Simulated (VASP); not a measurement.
# Ga$_{2}$BiP (ordered alloy on zincblende lattice): gaps by functional in VASP

```xyz
4
Lattice="2.0831 1.2027 6.8650 -2.0831 1.2027 6.8650 0.0000 -2.4053 6.8650" Properties=species:S:1:pos:R:3 pbc="T T T"
P     0.0000    0.0000   -0.0028
Bi    0.0000    0.0000   10.3231
Ga    0.0000    0.0000   13.0711
Ga    0.0000    0.0000    2.3523
```

All runs share this cell. Band v is the last that the valence electrons fill when counted band by band, and c is the next. A negative gap between them is a band overlap, as in a metal.

```
 level  gap (eV)  least direct gap (eV)  pressure (GPa)
   PBE     -0.46                   0.00             2.1
   LDA     -0.53                   0.00            -2.1
PBEsol     -0.51                   0.00            -0.5
```

Time and hardware: 3 timed runs behind this (inputs of 4 atoms) needed 11 to 12 min of wall time each, on one MPI rank of Intel Xeon Platinum 8488C. The hosts were shared with other jobs.
